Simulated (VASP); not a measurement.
# BPd (Pm-3m) in VASP: a series of runs, part 2 of 2

VASP 6.6.1. The steps go on from the part before.

## (4) Single point, PBE (the structure that the rattled cell fell into)

INCAR

```
SYSTEM = BPd
PREC = Accurate ; ENCUT = 520
EDIFF = 1E-6 ; ISMEAR = 0
SIGMA = 0.1 ; LREAL = .False.
LASPH = .True. ; NELM = 100
ALGO = Fast ; ISIF = 2
LWAVE = .False. ; LCHARG = .True.
GGA = PE ; LELF = .True.
LVHAR = .True. ; NBANDS = 36
```

KPOINTS

```
Automatic mesh
0
Gamma
  6 4 4
  0 0 0
```

POSCAR

```
BPd
1.0
   -2.8592425083     -0.0495681183     -0.0427263823
    0.0807018174      0.0889322433     -5.0959818308
    0.1118951235     -6.1213969290     -0.0960534982
B Pd
4 4
Direct
    0.2491200548      0.3278612204      0.7748939927
    0.7498076123      0.1725021632      0.2751531816
    0.2496478104      0.6725369652      0.7751653088
    0.7493458002      0.8278193744      0.2749104746
    0.2505757687      0.4997842799      0.4189206736
    0.7494322989      0.4998547856      0.0310114018
    0.2501621168      0.9999450229      0.5310188086
    0.7519085380      0.9996961884      0.9189261585
```

Potentials or basis: VASP PAW PBE potentials, release 64 (B, Pd).

The run is started by

```bash
> cat potpaw_PBE.64/B/POTCAR potpaw_PBE.64/Pd/POTCAR > POTCAR
> mpirun -np 1 vasp_std > vasp.out
```

OUTCAR:

```text
SYSTEM = BPd
   PREC = Accurate
   ENCUT = 520
   EDIFF = 1E-6
   ISMEAR = 0
   LREAL = .False.
   LASPH = .True.
   NELM = 100
   ISIF = 2
   GGA = PE

 ion  position               nearest neighbor table
   1  0.249  0.328  0.775-   3 1.76   7 2.24   6 2.29   6 2.30   5 2.35   8 2.37   8 2.38
   2  0.750  0.173  0.275-   4 1.76   6 2.24   7 2.30   7 2.30   8 2.35   5 2.37   5 2.37
   3  0.250  0.673  0.775-   1 1.76   7 2.24   6 2.30   6 2.30   5 2.35   8 2.36   8 2.37
   4  0.749  0.828  0.275-   2 1.76   6 2.24   7 2.30   7 2.30   8 2.35   5 2.37   5 2.37
   5  0.251  0.500  0.419-   1 2.35   3 2.35   2 2.37   2 2.37   4 2.37   4 2.37   7 2.64   7 2.64
                             6 2.77   6 2.77
   6  0.749  0.500  0.031-   4 2.24   2 2.24   1 2.29   1 2.30   3 2.30   3 2.30   8 2.64   8 2.64
                             5 2.77   5 2.77
   7  0.250  1.000  0.531-   1 2.24   3 2.24   4 2.30   4 2.30   2 2.30   2 2.30   5 2.64   5 2.64
                             8 2.77   8 2.77
   8  0.752  1.000  0.919-   4 2.35   2 2.35   3 2.36   1 2.37   3 2.37   1 2.38   6 2.64   6 2.64
                             7 2.77   7 2.77

  LATTYP: Found a triclinic cell.
 ALAT       =     5.8419311879
 B/A-ratio  =     0.4895626485
 C/A-ratio  =     1.0481419188
 COS(alpha) =     0.0007083709
 COS(beta)  =     0.0016291810
 COS(gamma) =     0.4885199423

  Lattice vectors:

 A1 = (  -2.7785406909,   0.0393641250,  -5.1387082131)
 A2 = (  -2.8592425083,  -0.0495681183,  -0.0427263823)
 A3 = (  -0.1118951235,   6.1213969290,   0.0960534982)

Analysis of symmetry for initial positions (statically):
=====================================================================
 Subroutine PRICEL returns:
 Original cell was already a primitive cell.

 Routine SETGRP: Setting up the symmetry group for a
 triclinic supercell.

 Subroutine GETGRP returns: Found  1 space group operations
 (whereof  1 operations were pure point group operations)
 out of a pool of  2 trial point group operations.

[... 151 lines left out ...]
   GGA     = PE    functional components
   LHFCALC =     F    Hartree Fock is set to
   AEXX    =    0.0000 exact exchange contribution
   IVDW    =     0    specifies the selected vdW correction
   LEPSILON=     F    determine dielectric tensor
   LRPA    =     F    only Hartree local field effects (RPA)
 non-spin polarized calculation
 RMM-DIIS sequential band-by-band and
 Gauss-broadening in eV      SIGMA  =   0.10
  energy-cutoff  :      520.00
  volume of cell :       89.27
 maximum number of plane-waves:      2435
 NGX is ok and might be reduce to    24
   NGX = 11   NGY = 19   NGZ = 23

 number of electron      51.9999987 magnetization

 Free energy of the ion-electron system (eV)
  ---------------------------------------------------
  ext. energy  EPLUGINS =         0.00000000
  ---------------------------------------------------
  free energy    TOTEN  =       -46.70527710 eV

  energy without entropy =      -46.69296142  energy(sigma->0) =      -46.69911926

 E-fermi :   9.0148     XC(G=0): -12.6905

 val. band max:        9.0091554111   @ k =   0.0000   0.0000   0.0000
 cond. band min:       9.0415661320   @ k =   0.1667   0.5000   0.5000
 fundamental gap:      0.0324107210
 Fermi energy:         9.0148397839

 k-point     1 :       0.0000    0.0000    0.0000
  band No.  band energies     occupation
      1      -2.4512      2.00000
      2      -0.8261      2.00000
      3       1.3651      2.00000
      4       2.2006      2.00000
      5       3.0338      2.00000
      6       3.1024      2.00000
[... 925 lines left out ...]
     35      16.5962      0.00000
     36      16.6001      0.00000

 [... further k-points ...]

------------------------ aborting loop because EDIFF is reached ----------------------------------------

  FORCE on cell =-STRESS in cart. coord.  units (eV):
  Direction    XX          YY          ZZ          XY          YZ          ZX
  --------------------------------------------------------------------------------------
  -------------------------------------------------------------------------------------
  Total       -0.1385966     -0.0378009     -0.2008989     -0.0080423      0.0159825      0.0077899
  in kB       -2.4875652     -0.6784586     -3.6057811     -0.1443449      0.2868581      0.1398158
  external PRESSURE =      -2.2572683 kB  Pullay stress =       0.0000000 kB

 VOLUME and BASIS-vectors are now :
 -----------------------------------------------------------------------------
  energy-cutoff  :      520.00
  volume of cell :       89.27
      direct lattice vectors                 reciprocal lattice vectors
    -2.859242508 -0.049568118 -0.042726382    -0.349549385 -0.006300947 -0.005645552
     0.080701817  0.088932243 -5.095981831     0.002876598  0.003130188 -0.196132858
     0.111895123 -6.121396929 -0.096053498     0.002872274 -0.163264907 -0.002803722

 POSITION                                       TOTAL-FORCE (eV/Angst)
 -----------------------------------------------------------------------------------
     -0.59913     -4.72662     -1.75585        -0.000630      0.002572     -0.004231
     -2.09917     -1.70615     -0.93753         0.000374     -0.000430      0.006208
     -0.57279     -4.69766     -3.51236         0.001148      0.000156      0.006167
     -2.04499     -1.64636     -4.27698        -0.000939      0.002509     -0.004680
     -0.62925     -2.53235     -2.59784         0.003064      0.029989      0.000199
     -2.09900     -0.18253     -2.58225        -0.003655     -0.032460     -0.001865
     -0.57516     -3.17405     -5.15740        -0.001903     -0.032037     -0.001647
     -1.96639     -5.57348     -5.21483         0.002541      0.029702     -0.000152
 -----------------------------------------------------------------------------------
    total drift:                               -0.000110     -0.000744     -0.000021

  FREE ENERGIE OF THE ION-ELECTRON SYSTEM (eV)
  ---------------------------------------------------
  free  energy   TOTEN  =       -46.7052771025 eV

  energy  without entropy=      -46.6929614183  energy(sigma->0) =      -46.69911926
```

stdout:

```text
POSCAR found type information on POSCAR B Pd
 POSCAR found :  2 types and       8 ions
 scaLAPACK will be used
 LDA part: xc-table for (Slater+PW92), standard interpolation
 POSCAR, INCAR and KPOINTS ok, starting setup
 FFT: planning ... GRIDC
 FFT: planning ... GRID_SOFT
 FFT: planning ... GRID
 WAVECAR not read
 entering main loop
```

Run time: 79 s. Hardware: 1 thread of Intel Xeon 6975P-C (Granite Rapids), shared host; peak memory 0.28 GiB.

What came out:

```yaml
Free_energy: -46.7053 eV
Pressure: -0.2 GPa
Largest_force: 0.033 eV/Å
Band_gap_on_the_k_mesh: none (metal or under the smearing width)
```

Forces in eV/Å, atoms in the order of the input:
```
B   -0.001  0.003 -0.004
B    0.000  0.000  0.006
B    0.001  0.000  0.006
B   -0.001  0.003 -0.005
Pd   0.003  0.030  0.000
Pd  -0.004 -0.032 -0.002
Pd  -0.002 -0.032 -0.002
Pd   0.003  0.030  0.000
```

Stress tensor (GPa, compression positive):
```
-0.25 -0.01  0.01
-0.01 -0.07  0.03
 0.01  0.03 -0.36
```

Levels at points of the mesh, in eV from the Fermi level:
```tsv
k point	band 24	band 25	band 26	band 27	band 28	band 29
(0.00, 0.00, 0.00)	-1.82	-1.65	-0.70	-0.01	2.45	2.67
(0.50, 0.00, 0.00)	-0.36	-0.25	-0.24	0.45	0.45	0.58
(0.00, 0.50, 0.00)	-1.83	-1.78	-1.78	1.82	1.82	4.09
(0.50, 0.50, 0.00)	-0.54	-0.19	-0.19	0.24	0.25	1.82
(0.00, 0.00, 0.50)	-1.79	-1.70	-1.70	0.81	0.81	3.78
(0.50, 0.00, 0.50)	-0.76	-0.56	-0.55	0.30	0.31	1.91
(0.00, 0.50, 0.50)	-1.95	-0.60	-0.59	1.21	1.21	4.40
(0.50, 0.50, 0.50)	-1.34	-0.20	-0.20	0.05	0.05	3.48
```

Caveat: the k mesh is coarse (spacing up to 0.37 Å⁻¹), so the values aren't converged.

## (5) Relaxation of cell and atoms, PBE (the structure that the rattled cell fell into)

INCAR

```
SYSTEM = BPd
PREC = Accurate
ENCUT = 600
EDIFF = 1E-6
ISMEAR = 0
SIGMA = 0.1
LREAL = .FALSE.
LASPH = .TRUE.
NELM = 100
ALGO = Fast
ISIF = 3
LWAVE = .FALSE.
LCHARG = .FALSE.
GGA = PE
IBRION = 2
NSW = 90
EDIFFG = -0.04
```

KPOINTS

```
Automatic mesh
0
G
  6 4 4
  0 0 0
```

POSCAR

```
BPd
1.0
   -2.8690889410     -0.0473758125     -0.0424377025
    0.0814698447      0.0902851139     -5.1004818636
    0.1163244556     -6.0852865443     -0.0938297642
B Pd
4 4
Direct
    0.2490809040      0.3278596213      0.7751630470
    0.7495106930      0.1725271599      0.2753103370
    0.2498014191      0.6725739919      0.7753118238
    0.7489203065      0.8278010417      0.2752141332
    0.2506319274      0.4997290210      0.4188056973
    0.7496534974      0.4998873639      0.0306887228
    0.2501112742      0.9999865370      0.5306835876
    0.7522899784      0.9996352633      0.9188226514
```

The run is started by

```bash
> cat potpaw_PBE.64/B/POTCAR potpaw_PBE.64/Pd/POTCAR > POTCAR
> mpirun -np 1 vasp_std > vasp.out
```

It took 2.9 min on 1 thread of Intel Xeon 6975P-C (Granite Rapids), shared host; peak memory 0.31 GiB.

Results (log left out):

- Free energy: -46.7088 eV
- Relaxed volume: 11.14 Å³/atom
- Relaxed cell: a = 2.860 Å, b = 5.089 Å, c = 6.126 Å, α = 90.07°, β = 90.03°, γ = 90.07°
- Space group after relaxing (to 0.05 Å): Imm2 (No. 44)
- Energy gained by relaxing: 0.3 meV/atom
- Ionic steps: 4
- Pressure after relaxing: 0.1 GPa
- Largest force after relaxing: 0.029 eV/Å
- Band gap on the k mesh: none (metal or under the smearing width)

Forces on the atoms (eV/Å):
```
B   -0.004  0.008  0.002
B   -0.003  0.007  0.001
B   -0.001  0.007  0.001
B   -0.005  0.008  0.001
Pd   0.004  0.014 -0.002
Pd   0.002 -0.029 -0.001
Pd   0.001 -0.028 -0.001
Pd   0.005  0.013 -0.002
```

Stress tensor (GPa, compression positive):
```
-0.15 -0.06  0.00
-0.06  0.07  0.00
 0.00  0.00  0.37
```

The path:
```
step  energy change (eV)  largest force (eV/Å)  pressure (GPa)  volume (Å³)
   1              0.0000                0.0088            0.21        89.12
   2             -0.0016                0.0410           -0.20        89.31
   3             -0.0017                0.0521           -0.33        89.36
   4             -0.0025                0.0292            0.09        89.15
```

Final structure:
```yaml
crystal:
  lattice:
    - [-2.85912, -0.04973, -0.04272]
    - [0.08060, 0.08807, -5.08769]
    - [0.11162, -6.12388, -0.09698]
  atoms:
    - { symbol: B, position: [0.24901, 0.32780, 0.77503] }
    - { symbol: B, position: [0.74945, 0.17254, 0.27529] }
    - { symbol: B, position: [0.24959, 0.67259, 0.77531] }
    - { symbol: B, position: [0.74895, 0.82776, 0.27505] }
    - { symbol: Pd, position: [0.25079, 0.49980, 0.41854] }
    - { symbol: Pd, position: [0.74966, 0.49985, 0.03111] }
    - { symbol: Pd, position: [0.25021, 0.99995, 0.53112] }
    - { symbol: Pd, position: [0.75235, 0.99971, 0.91855] }
```

Levels at points of the mesh, in eV from the Fermi level:
```tsv
k point	band 24	band 25	band 26	band 27	band 28	band 29
(0.00, 0.00, 0.00)	-1.82	-1.65	-0.70	0.00	2.44	2.68
(0.50, 0.00, 0.00)	-0.37	-0.24	-0.23	0.45	0.46	0.58
(0.00, 0.50, 0.00)	-1.82	-1.78	-1.78	1.83	1.83	4.10
(0.50, 0.50, 0.00)	-0.53	-0.19	-0.19	0.25	0.26	1.83
(0.00, 0.00, 0.50)	-1.78	-1.70	-1.70	0.82	0.82	3.77
(0.50, 0.00, 0.50)	-0.76	-0.55	-0.53	0.30	0.31	1.91
(0.00, 0.50, 0.50)	-1.95	-0.61	-0.59	1.21	1.22	4.41
(0.50, 0.50, 0.50)	-1.33	-0.20	-0.20	0.05	0.05	3.50
```

Caveat: the k mesh is coarse (spacing up to 0.36 Å⁻¹), so the values aren't converged.

## (6) Overview

```csv
task,cell,k mesh,cutoff (eV),mesh quality,gap on the mesh (eV),pressure (GPa),relaxed volume (Å³/atom),largest force (eV/Å)
single point,"Pm-3m, 10.68 Å³/atom",20 × 20 × 20,520,not flagged,none,-0.1,-,-
relaxation of cell and atoms,relaxed,20 × 20 × 20,600,not flagged,none,0.0,10.67,-
single point,the structure that the rattled cell fell into,6 × 4 × 4,520,coarse,none,-0.2,-,0.03
relaxation of cell and atoms,relaxed from: the structure that the rattled cell fell into,6 × 4 × 4,600,coarse,none,0.1,11.14,0.03
```

Alike in all rows: level PBE; potentials or basis VASP PAW PBE potentials, release 64 (B, Pd); no spin polarisation; smearing gaussian 0.1 eV.

Caveats: some runs use coarse meshes.

Total energies depend on the potentials used, so only differences within one code and one set of settings carry meaning.
